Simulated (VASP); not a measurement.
**A VASP study of TiSi2 (r2SCAN): structure first, properties next**

What structure does TiSi2 take at this level, and what are its properties? The steps: relaxing cell and atoms (r2SCAN), single point with fields (r2SCAN), band structure (r2SCAN), total and projected DOS (r2SCAN), independent-particle dielectric function (r2SCAN), electric field gradients (r2SCAN), band structure (r2SCAN), changed input and relaxing the atoms (r2SCAN), changed input. The start is a computed cell from the Materials Project.

Method: r2SCAN; plane waves and PAW (Ti_sv, Si), in VASP 6.6.1.

### 1. Starting point

Before any relaxation, the start is as follows. The structure is orthorhombic, space group Cmcm (No. 63). Conventional cell: a = 3.530 Å, b = 13.519 Å, c = 3.565 Å, α = 90.00°, β = 90.00°, γ = 90.00°. Nearest to Ti lie 10 Si at 2.58 to 2.81 Å. Si has 2 Si at 2.38 Å and 6 Ti at 2.58 to 2.81 Å nearest. Nearest to Si lie 4 Si at 2.51 Å and 4 Ti at 2.66 to 2.67 Å. Farther neighbours are not listed.

### 2. Relaxing cell and atoms (r2SCAN)

The start need not lie at this functional's minimum. ISIF = 3 frees volume, shape and positions, and EDIFFG sets the threshold on forces and stress at which the search stops. r2SCAN adds the kinetic-energy density, costs more than a GGA and is run with LASPH.

Input file INCAR:

```
SYSTEM = TiSi2
PREC = Accurate
ENCUT = 400
EDIFF = 1E-06
NELM = 100
ISMEAR = 0
SIGMA = 0.05
LREAL = .FALSE.
ALGO = Normal
METAGGA = R2SCAN
LASPH = .TRUE.
NBANDS = 26
LORBIT = 11
LWAVE = .FALSE.
LCHARG = .FALSE.
KPAR = 4
IBRION = 2
NSW = 60
ISIF = 3
EDIFFG = -0.01
```

Input file POSCAR:

```
TiSi2
1.0
    3.5302100500      0.0000000000      0.0000000000
    0.0000000000      0.0000000000      3.5651739700
    1.7651050250     -6.7592815350      0.0000000000
Ti Si
2 4
Direct
    0.1031180800      0.7500000000      0.7937638400
    0.8968819200      0.2500000000      0.2062361600
    0.4417485500      0.7500000000      0.1165029000
    0.5582514500      0.2500000000      0.8834971000
    0.7503148200      0.7500000000      0.4993703600
    0.2496851800      0.2500000000      0.5006296400
```

Input file KPOINTS:

```
Automatic mesh
0
Gamma
6 6 6
0 0 0
```

PAW data sets: Ti_sv and Si (PBE family, release 64).

Started as:

```sh
$ mpirun -np 4 vasp_std
```

Output:

```text
[banner, memory and clock lines left out]
running    4 mpi-ranks, on    1 nodes
 distrk:  each k-point on    1 cores,    4 groups
 distr:  one band on    1 cores,    1 groups

 POSCAR found type information on POSCAR TiSi
 POSCAR found :  2 types and       6 ions
|                                                                             |
|               ----> ADVICE to this user running VASP <----                  |
|                                                                             |
|     You enforced a specific xc type in the INCAR file but a different       |
|     [... a line on the potential file left out ...]
|     I HOPE YOU KNOW WHAT YOU ARE DOING!                                     |
|                                                                             |

 LDA part: xc-table for (None), standard interpolation
 POSCAR, INCAR and KPOINTS ok, starting setup
 FFT: planning ... GRIDC
 FFT: planning ... GRID_SOFT
 FFT: planning ... GRID
 WAVECAR not read
 entering main loop
       N       E                     dE             d eps       ncg     rms          rms(c)
DAV:   1     0.333908622474E+03    0.33391E+03   -0.17234E+04  2728   0.142E+03
DAV:   2    -0.267918753932E+02   -0.36070E+03   -0.35405E+03  2710   0.432E+02
DAV:   3    -0.718812890061E+02   -0.45089E+02   -0.44531E+02  4832   0.128E+02
DAV:   4    -0.752630019079E+02   -0.33817E+01   -0.33552E+01  3656   0.323E+01
DAV:   5    -0.754887357305E+02   -0.22573E+00   -0.22562E+00  4274   0.725E+00    0.212E+01
DAV:   6    -0.645592698558E+02    0.10929E+02   -0.40530E+01  3886   0.562E+01    0.765E+00
DAV:   7    -0.642601702189E+02    0.29910E+00   -0.67591E+00  3514   0.179E+01    0.573E+00
DAV:   8    -0.642508735640E+02    0.92967E-02   -0.74367E-01  3934   0.595E+00    0.129E+00
DAV:   9    -0.642547834613E+02   -0.39099E-02   -0.54344E-02  3656   0.164E+00    0.362E-01
DAV:  10    -0.642553653796E+02   -0.58192E-03   -0.84196E-03  4226   0.629E-01    0.151E-01
DAV:  11    -0.642557226713E+02   -0.35729E-03   -0.14392E-03  3778   0.280E-01    0.400E-02
DAV:  12    -0.642556804255E+02    0.42246E-04   -0.31566E-04  3612   0.122E-01    0.179E-02
DAV:  13    -0.642556875519E+02   -0.71264E-05   -0.10155E-05  3098   0.259E-02    0.787E-03
DAV:  14    -0.642556872468E+02    0.30506E-06   -0.26418E-06  2858   0.135E-02
   1 F= -.64255687E+02 E0= -.64254707E+02  d E =-.642557E+02
 curvature:   0.00 expect dE= 0.000E+00 dE for cont linesearch  0.000E+00
 trial: gam= 0.00000 g(F)=  0.475E-03 g(S)=  0.385E-03 ort = 0.000E+00 (trialstep = 0.100E+01)
 search vector abs. value=  0.860E-03
 bond charge predicted
       N       E                     dE             d eps       ncg     rms          rms(c)
DAV:   1    -0.642562988475E+02   -0.61130E-03   -0.40426E-02  3094   0.245E+00    0.154E-01
DAV:   2    -0.642563608407E+02   -0.61993E-04   -0.47523E-03  2952   0.526E-01    0.937E-02
DAV:   3    -0.642562100650E+02    0.15078E-03   -0.47919E-04  3872   0.189E-01    0.121E-02
DAV:   4    -0.642562116947E+02   -0.16297E-05   -0.63739E-05  3338   0.635E-02    0.559E-03
DAV:   5    -0.642562111172E+02    0.57745E-06   -0.26101E-06  2920   0.127E-02
   2 F= -.64256211E+02 E0= -.64255343E+02  d E =-.523870E-03
[...]
3 F= -.64256239E+02 E0= -.64255398E+02  d E =-.551754E-03
 curvature:  -0.63 expect dE=-0.737E-04 dE for cont linesearch -0.163E-08
 trial: gam= 0.13666 g(F)=  0.538E-04 g(S)=  0.623E-04 ort =-0.148E-05 (trialstep = 0.105E+01)
 search vector abs. value=  0.132E-03
 bond charge predicted
       N       E                     dE             d eps       ncg     rms          rms(c)
DAV:   1    -0.642562863887E+02   -0.47413E-04   -0.63820E-03  3188   0.107E+00    0.527E-02
DAV:   2    -0.642563290466E+02   -0.42658E-04   -0.88158E-04  2954   0.227E-01    0.316E-02
DAV:   3    -0.642563125219E+02    0.16525E-04   -0.54122E-05  3916   0.610E-02    0.911E-03
DAV:   4    -0.642563124648E+02    0.57051E-07   -0.71844E-06  3392   0.215E-02
   4 F= -.64256312E+02 E0= -.64255500E+02  d E =-.734638E-04
 trial-energy change:   -0.000073  1 .order   -0.000075   -0.000122   -0.000029
 step:   1.3770(harm=  1.3770)  dis= 0.00145  next Energy=   -64.256319 (dE=-0.798E-04)
 reached required accuracy - stopping structural energy minimisation
```

Wall time 52 s (4 MPI ranks of Intel Xeon 6975P-C (Granite Rapids), shared host); peak memory 0.85 GiB; 3.4 min of CPU time.

The logs omit lines about the potential files and the build; timing stands in the text.

OUTCAR, selected parts (step 2):

```text
ion  position               nearest neighbor table
   1  0.103  0.750  0.794-   4 2.58   4 2.58   4 2.58   4 2.58   5 2.66   5 2.66   6 2.67   6 2.67
                             3 2.81   3 2.81
   2  0.897  0.250  0.206-   3 2.58   3 2.58   3 2.58   3 2.58   6 2.66   6 2.66   5 2.67   5 2.67
                             4 2.81   4 2.81
   3  0.442  0.750  0.117-   4 2.38   4 2.38   2 2.58   2 2.58   2 2.58   2 2.58   1 2.81   1 2.81
                             5 3.13   5 3.13
   4  0.558  0.250  0.883-   3 2.38   3 2.38   1 2.58   1 2.58   1 2.58   1 2.58   2 2.81   2 2.81
                             6 3.13   6 3.13
   5  0.750  0.750  0.499-   6 2.51   6 2.51   6 2.51   6 2.51   1 2.66   1 2.66   2 2.67   2 2.67
                             3 3.13   3 3.13
   6  0.250  0.250  0.501-   5 2.51   5 2.51   5 2.51   5 2.51   2 2.66   2 2.66   1 2.67   1 2.67
                             4 3.13   4 3.13

  LATTYP: Found a base centered orthorhombic cell.
 ALAT       =     3.5302100500
 B/A-ratio  =     3.8293934011
 C/A-ratio  =     1.0099042039

 Subroutine GETGRP returns: Found  8 space group operations
 (whereof  4 operations were pure point group operations)

The static configuration has the point symmetry C_2h.
 The point group associated with its full space group is D_2h.

 Found     52 irreducible k-points:

   k-points           NKPTS =     52   k-points in BZ     NKDIM =     52   number of bands    NBANDS=     26

   dimension x,y,z NGX =    24 NGY =   24 NGZ =   48
   dimension x,y,z NGXF=    48 NGYF=   48 NGZF=   96

   ENCUT  =  400.0 eV  29.40 Ry    5.42 a.u.   5.76  5.81 11.39*2*pi/ulx,y,z

   NELECT =      40.0000    total number of electrons

 k-points in reciprocal lattice and weights: Automatic mesh
   0.00000000  0.00000000  0.00000000       0.005
   0.16666667  0.00000000 -0.00000000       0.019
   0.33333333  0.00000000  0.00000000       0.019
   0.50000000  0.00000000  0.00000000       0.009
   0.00000000  0.16666667  0.00000000       0.009
   0.16666667  0.16666667 -0.00000000       0.037
   0.33333333  0.16666667  0.00000000       0.037
   0.50000000  0.16666667  0.00000000       0.019
   0.00000000  0.33333333  0.00000000       0.009
[...]
0.00000000  0.33333333  0.50000000       0.009
   0.00000000  0.50000000  0.50000000       0.005

 average (electrostatic) potential at core
       1 -74.7957       2 -74.7957       3 -82.0408       4 -82.0408       5 -82.1271
       6 -82.1271

 E-fermi :  10.6146

 k-point     1 :       0.0000    0.0000    0.0000
  band No.  band energies     occupation
    ...
     15       7.8366      2.00000
     16       7.9299      2.00000
     17       8.3204      2.00000
     18       8.3853      2.00000
     19       8.3965      2.00000
     20      11.0749      0.00000
     21      11.4545      0.00000
     22      11.5287      0.00000
     23      11.5699      0.00000
     24      11.9823      0.00000
    ...

 k-point     2 :       0.1667    0.0000   -0.0000
  band No.  band energies     occupation
    ...
     16       7.7453      2.00000
     17       8.0161      2.00000
     18       9.0204      2.00000
     19       9.1357      2.00000
     20      10.5409      1.96281
     21      11.2496      0.00000
     22      11.5953      0.00000
     23      11.6785      0.00000
     24      11.8336      0.00000
     25      12.3919      0.00000
    ...

 k-point     3 :       0.3333    0.0000    0.0000
  band No.  band energies     occupation
    ...
     16       7.9943      2.00000
     17       8.3698      2.00000
     18       9.1772      2.00000
     19       9.5435      2.00000
     20       9.6945      2.00000
     21      10.9458      0.00000
     22      11.4053      0.00000
     23      11.8830      0.00000
     24      12.2499      0.00000
     25      12.5939      0.00000
    ...

  Total       -0.0236424     -0.0289863      0.0071808      0.0000000      0.0000000      0.0000000
  in kB       -0.4452497     -0.5458905      0.1352343      0.0000000      0.0000000      0.0000000
  external PRESSURE =      -0.2853020 kB  Pullay stress =       0.0000000 kB

  energy-cutoff  :      400.00
  volume of cell :       85.07
      direct lattice vectors                 reciprocal lattice vectors
     3.533905983  0.000000000  0.000000000     0.282973006  0.073927229  0.000000000
     0.000000000  0.000000000  3.559402732     0.000000000  0.000000000  0.280946011
     1.766952992 -6.763407820  0.000000000     0.000000000 -0.147854458  0.000000000

 POSITION                                       TOTAL-FORCE (eV/Angst)
 -----------------------------------------------------------------------------------
      1.76695     -5.36920      2.66955         0.000000     -0.002040      0.000000
      3.53391     -1.39420      0.88985        -0.000000      0.002040     -0.000000
      1.76695     -0.79219      2.66955         0.000000     -0.003069      0.000000
      3.53391     -5.97121      0.88985        -0.000000      0.003069     -0.000000
      3.53391     -3.37373      2.66955         0.000000      0.006545     -0.000000
      1.76695     -3.38968      0.88985         0.000000     -0.006545      0.000000
 -----------------------------------------------------------------------------------
    total drift:                                0.000000     -0.000000     -0.000000

  FREE ENERGIE OF THE ION-ELECTRON SYSTEM (eV)
  ---------------------------------------------------
  free  energy   TOTEN  =       -64.2563124648 eV

  energy  without entropy=      -64.2546870719  energy(sigma->0) =      -64.25549977

 reached required accuracy - stopping structural energy minimisation

 total charge
# of ion       s       p       d       tot
------------------------------------------
    1        2.158   6.149   2.063  10.369
    2        2.158   6.149   2.063  10.369
    3        0.763   0.940   0.000   1.703
    4        0.763   0.940   0.000   1.703
    5        0.741   0.907   0.000   1.648
    6        0.741   0.907   0.000   1.648
--------------------------------------------------
tot          7.324  15.992   4.126  27.442

[... 3 further parts left out ...]
```

CONTCAR:

```
TiSi2
   1.00000000000000
     3.5339059832361417    0.0000000000000000    0.0000000000000000
     0.0000000000000000    0.0000000000000000    3.5594027317982126
     1.7669529916180708   -6.7634078204005181    0.0000000000000000
  Ti              Si
     2     4
Direct
     0.1030696014862988    0.7500000000000000    0.7938607970274024
     0.8969303985137012    0.2500000000000000    0.2061392029725976
     0.4414352672758224    0.7500000000000000    0.1171294654483550
     0.5585647327241775    0.2500000000000000    0.8828705345516449
     0.7505898265743474    0.7500000000000000    0.4988203468513053
     0.2494101734256526    0.2500000000000000    0.5011796531486947
```

The k-mesh is coarse for a metal. The PAW data sets were made with PBE, which is usual practice but a small mismatch for other functionals. The run keeps the 8 symmetry operations of its start, so it cannot find a distortion of lower symmetry.

The steps of the relaxation:

```
step  energy less that of the first step (eV)  largest force (eV/Å)  pressure (GPa)  volume (Å³)
   1                                   0.0000                0.0526            0.01        85.07
   2                                  -0.0005                0.0218           -0.02        85.08
   3                                  -0.0006                0.0159           -0.01        85.08
   4                                  -0.0006                0.0065           -0.03        85.07
```

```
conventional cell, symmetrised  before   after  change
                         a (Å)   3.530   3.534  +0.1 %
                         b (Å)  13.519  13.527  +0.1 %
                         c (Å)   3.565   3.559  -0.2 %
              volume (Å³/atom)   14.18   14.18  +0.0 %
```

Final coordinates:

```cif
data_structure
_symmetry_space_group_name_H-M 'P 1'
_symmetry_Int_Tables_number 1
_cell_length_a 3.5339
_cell_length_b 3.5594
_cell_length_c 6.9904
_cell_angle_alpha 90.000
_cell_angle_beta 75.359
_cell_angle_gamma 90.000
_cell_volume 85.07
loop_
_atom_site_label
_atom_site_type_symbol
_atom_site_fract_x
_atom_site_fract_y
_atom_site_fract_z
_atom_site_occupancy
Ti1 Ti 0.10307 0.75000 0.79386 1
Ti2 Ti 0.89693 0.25000 0.20614 1
Si3 Si 0.44144 0.75000 0.11713 1
Si4 Si 0.55856 0.25000 0.88287 1
Si5 Si 0.75059 0.75000 0.49882 1
Si6 Si 0.24941 0.25000 0.50118 1
```

Numbers from this step:

| Property | Result |
| --- | --- |
| electrons | 40 |
| bands | 26 |
| irreducible k points | 52 |
| symmetry operations | 8 |
| free energy (TOTEN) | -64.2563 eV |
| energy at zero smearing | -64.2555 eV |
| Fermi energy | 10.61 eV |
| pressure | -0.02853 GPa |
| metallic | yes |
| SCF cycles over all ionic steps | 27 |

It ends with a largest force of 0.007 eV/Å and a pressure of -0.03 GPa.

(Continued in part 2 of 5.)

[Lines on the potential files, build, host, timing and source positions are cut from VASP's logs without a mark.]

[Logs are printed without paths, hosts, clocks, repeated set-up lines and the standing remarks that a program may print on its own settings, such as how far it seeks lower states.]

[Hosts, paths, dates, database ids (printed as entryN), source tags and the programs' standing remarks are cut or masked in the printed files.]

[A measured line is paired with the nearest computed mode of its activity, which favours agreement.]

[In band tables of VASP the shares of atoms and orbitals are scaled to a sum of 1 inside the atoms' spheres.]
